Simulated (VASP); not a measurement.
# YScBi2 (alpha-NaFeO2 type (invented)) (R-3m) in VASP: single point with LDA

Aim: the single point of YScBi2 (alpha-NaFeO2 type (invented)) with LDA.

All numbers are computed with VASP 6.6.1; they aren't measurements. Logs are shortened: lines on timing, memory, paths and dates and some standing lists are left out, and cuts for length are marked.

## (1) The cell of the first run

The structure is trigonal, space group R-3m (No. 166). The conventional cell has a = 4.416 Å, b = 4.416 Å, c = 21.633 Å, α = 90.00°, β = 90.00°, γ = 120.00°. Sc (site symmetry -3m) has 6 Bi at 3.12 Å within 4.1 Å. Within 4.1 Å of Y (site symmetry -3m) lie 6 Bi at 3.12 Å. Bi (site symmetry 3m) has 3 Sc at 3.12 Å and 3 Y at 3.12 Å within 4.1 Å.

## (2) Single point, LDA

Input file INCAR:

```
SYSTEM = YScBi2
  ALGO = Fast
  EDIFF = 1E-7
  ENCUT = 520
  GGA = CA
  ISIF = 2
  ISMEAR = 0
  LASPH = .TRUE.
  LCHARG = .FALSE.
  LREAL = .FALSE.
  LWAVE = .FALSE.
  NBANDS = 34
  NELM = 60
  PREC = Accurate
  SIGMA = 0.1
```

Input file KPOINTS:

```
k-points
0
G
  6 6 6
  0 0 0
```

Input file POSCAR:

```
YScBi2
1.0
    2.2079410000      1.2747550000      7.2111050000
   -2.2079410000      1.2747550000      7.2111050000
    0.0000000000     -2.5495110000      7.2111050000
Sc Y Bi
1 1 2
Direct
    1.0000000000      0.0000000000      0.0000000000
    0.5000000000      0.5000000000      0.5000000000
    0.2500000000      0.2500000000      0.2500000000
    0.7500000000      0.7500000000      0.7500000000
```

Potentials or basis: VASP PAW LDA potentials, release 64 (Sc_sv, Y_sv, Bi_d).

Launch:

```bash
$ cat potpaw_LDA.64/Sc_sv/POTCAR potpaw_LDA.64/Y_sv/POTCAR potpaw_LDA.64/Bi_d/POTCAR > POTCAR
$ mpirun -np 1 vasp_std > vasp.out
```

OUTCAR:

```text
SYSTEM = YScBi2
   EDIFF = 1E-7
   ENCUT = 520
   GGA = CA
   ISIF = 2
   ISMEAR = 0
   LASPH = .TRUE.
   LREAL = .FALSE.
   NELM = 60
   PREC = Accurate

 ion  position               nearest neighbor table
   1  0.000  0.000  0.000-   4 3.12   4 3.12   3 3.12   3 3.12   4 3.12   3 3.12
   2  0.500  0.500  0.500-   3 3.12   3 3.12   4 3.12   4 3.12   3 3.12   4 3.12
   3  0.250  0.250  0.250-   1 3.12   1 3.12   2 3.12   2 3.12   1 3.12   2 3.12
   4  0.750  0.750  0.750-   2 3.12   2 3.12   1 3.12   1 3.12   2 3.12   1 3.12

  LATTYP: Found a trigonal (rhomboedric) cell.
 ALAT       =     7.6485318258
 COS(alpha) =     0.8333333264

  Lattice vectors:

 A1 = (   2.2079410000,   1.2747550000,   7.2111050000)
 A2 = (  -2.2079410000,   1.2747550000,   7.2111050000)
 A3 = (   0.0000000000,  -2.5495110000,   7.2111050000)

Analysis of symmetry for initial positions (statically):
=====================================================================
 Subroutine PRICEL returns:
 Original cell was already a primitive cell.

 Routine SETGRP: Setting up the symmetry group for a
 trigonal (rhombohedral) supercell.

 Subroutine GETGRP returns: Found 12 space group operations
 (whereof 12 operations were pure point group operations)
 out of a pool of 12 trial point group operations.

The static configuration has the point symmetry D_3d.

Analysis of symmetry for dynamics (positions and initial velocities):
=====================================================================
 Subroutine PRICEL returns:
 Original cell was already a primitive cell.

 Routine SETGRP: Setting up the symmetry group for a
 trigonal (rhombohedral) supercell.

 Subroutine GETGRP returns: Found 12 space group operations
 (whereof 12 operations were pure point group operations)
 out of a pool of 12 trial point group operations.

The dynamic configuration has the point symmetry D_3d.

 Subroutine INISYM returns: Found 12 space group operations
 (whereof 12 operations are pure point group operations),
 and found     1 'primitive' translations

----------------------------------------------------------------------------------------

                                     Primitive cell

  volume of cell :     121.7776

  direct lattice vectors                    reciprocal lattice vectors
     2.207941000  1.274755000  7.211105000     0.226455326  0.130744043  0.046225007
    -2.207941000  1.274755000  7.211105000    -0.226455326  0.130744043  0.046225007
     0.000000000 -2.549511000  7.211105000     0.000000000 -0.261488087  0.046224989

  length of vectors
     7.648531826  7.648531826  7.648531994     0.265542409  0.265542409  0.265542406

  position of ions in fractional coordinates (direct lattice)
[... 83 lines left out ...]
   EDIFF  = 0.1E-06   stopping-criterion for ELM
   LREAL  =      F    real-space projection
   EDIFFG = 0.1E-05   stopping-criterion for IOM
   NSW    =      0    number of steps for IOM
   IBRION =     -1    ionic relax: 0-MD 1-quasi-New 2-CG
   NFREE  =      0    steps in history (QN), initial steepest desc. (CG)
   ISIF   =      2    stress and relaxation
   ISYM   =      2    0-nonsym 1-usesym 2-fastsym
   POTIM  = 0.5000    time-step for ionic-motion
   TEBEG  =    0.0;   TEEND  =   0.0 temperature during run
   PSTRESS=    0.0 pullay stress
   NELECT =      52.0000    total number of electrons
   NUPDOWN=      -1.0000    fix difference up-down
   EMIN   =  10.00;   EMAX   =-10.00  energy-range for DOS
   EFERMI =   0.00;   METHOD = LEGACY
   ISMEAR =     0;   SIGMA  =   0.10  broadening in eV -4-tet -1-fermi 0-gaus
   EFERMI_NEDOS =   21; number of points for ismear=-14 and -15
   IALGO  =     68    algorithm
   IMIX   =      4    mixing-type and parameters
     AMIX     =   0.40;   BMIX     =  1.00
     AMIX_MAG =   1.60;   BMIX_MAG =  1.00
  volume/ion in A,a.u.               =      30.44       205.45
  Fermi-wavevector in a.u.,A,eV,Ry     =   1.232784  2.329623 20.677525  1.519755
  Thomas-Fermi vector in A             =   2.367540
   LORBIT       =      0    0 simple, 1 ext, 2 COOP (PROOUT), +10 PAW based schemes
   GGA     = CA    functional components
   LHFCALC =     F    Hartree Fock is set to
   AEXX    =    0.0000 exact exchange contribution
   IVDW    =     0    specifies the selected vdW correction
   LEPSILON=     F    determine dielectric tensor
   LRPA    =     F    only Hartree local field effects (RPA)
 non-spin polarized calculation
 RMM-DIIS sequential band-by-band and
 Gauss-broadening in eV      SIGMA  =   0.10
  energy-cutoff  :      520.00
  volume of cell :      121.78
 maximum number of plane-waves:      3336
 NGX is ok and might be reduce to    60
   NGX = 29   NGY = 29   NGZ = 29

 number of electron      52.0000004 magnetization

 Free energy of the ion-electron system (eV)
  ---------------------------------------------------
  ext. energy  EPLUGINS =         0.00000000
  ---------------------------------------------------
  free energy    TOTEN  =       -26.02841237 eV

  energy without entropy =      -26.02462995  energy(sigma->0) =      -26.02652116

 E-fermi :   5.0611     XC(G=0): -10.0014

 val. band max:        5.0169307889   @ k =  -0.3333   0.3333   0.3333
 cond. band min:       5.1369072391   @ k =  -0.3333  -0.3333   0.1667
 fundamental gap:      0.1199764502
 Fermi energy:         5.0611484056

 k-point     1 :       0.0000    0.0000    0.0000
  band No.  band energies     occupation
      1     -44.7002      2.00000
      2     -37.7486      2.00000
      3     -23.6424      2.00000
      4     -23.6424      2.00000
      5     -23.6402      2.00000
      6     -17.9118      2.00000
[... 877 lines left out ...]
     33       7.9265      0.00000
     34       8.4018      0.00000

 [... further k-points ...]
[... 5 lines left out ...]
  --------------------------------------------------------------------------------------
  -------------------------------------------------------------------------------------
  Total       -3.9468915     -3.9468915     -4.1644396      0.0000000      0.0000002      0.0000000
  in kB      -51.9276180    -51.9276182    -54.7898074      0.0000000      0.0000025      0.0000000
  external PRESSURE =     -52.8816812 kB  Pullay stress =       0.0000000 kB

 VOLUME and BASIS-vectors are now :
 -----------------------------------------------------------------------------
  energy-cutoff  :      520.00
  volume of cell :      121.78
      direct lattice vectors                 reciprocal lattice vectors
     2.207941000  1.274755000  7.211105000     0.226455326  0.130744043  0.046225007
    -2.207941000  1.274755000  7.211105000    -0.226455326  0.130744043  0.046225007
     0.000000000 -2.549511000  7.211105000     0.000000000 -0.261488087  0.046224989

 POSITION                                       TOTAL-FORCE (eV/Angst)
 -----------------------------------------------------------------------------------
      0.00000      0.00000      0.00000         0.000000      0.000000     -0.000000
      0.00000     -0.00000     10.81666         0.000000      0.000000     -0.000000
      0.00000     -0.00000      5.40833         0.000000     -0.000000      0.696294
      0.00000     -0.00000     16.22499         0.000000      0.000000     -0.696294
 -----------------------------------------------------------------------------------
    total drift:                               -0.000000     -0.000000     -0.000000

  FREE ENERGIE OF THE ION-ELECTRON SYSTEM (eV)
  ---------------------------------------------------
  free  energy   TOTEN  =       -26.0284123721 eV

  energy  without entropy=      -26.0246299471  energy(sigma->0) =      -26.02652116
```

It took 28 min on 1 thread of Intel Xeon Platinum 8259CL at 2.50GHz (Skylake/Cascade Lake), shared host; peak memory 0.47 GiB.

Results:

```yaml
Free_energy: -26.0284 eV
Pressure: -5.3 GPa
Largest_force: 0.696 eV/Å
Band_gap_on_the_k_mesh: zero (bands 26 and 27 overlap by 1.08 eV)
```

Forces on the atoms (eV/Å):
```
Sc   0.000  0.000  0.000
Y    0.000  0.000  0.000
Bi   0.000  0.000  0.696
Bi   0.000  0.000 -0.696
```

Levels at points of the mesh, in eV from the Fermi level:
| k point | band 24 | band 25 | band 26 | band 27 | band 28 | band 29 |
| --- | --- | --- | --- | --- | --- | --- |
| (0.00, 0.00, 0.00) | 0.81 | 0.81 | 0.81 | 0.99 | 1.01 | 1.01 |
| (0.50, 0.00, 0.00) | -1.82 | -1.35 | -1.09 | 0.77 | 1.20 | 1.55 |
| (0.50, 0.50, 0.00) | -1.55 | -0.74 | -0.73 | -0.27 | 1.51 | 1.62 |
| (0.50, 0.50, 0.50) | -0.94 | -0.75 | -0.75 | 1.05 | 1.05 | 1.07 |

Caveat: the cell stands under tension; spin-orbit coupling is left out, which moves the levels of the heavy elements.
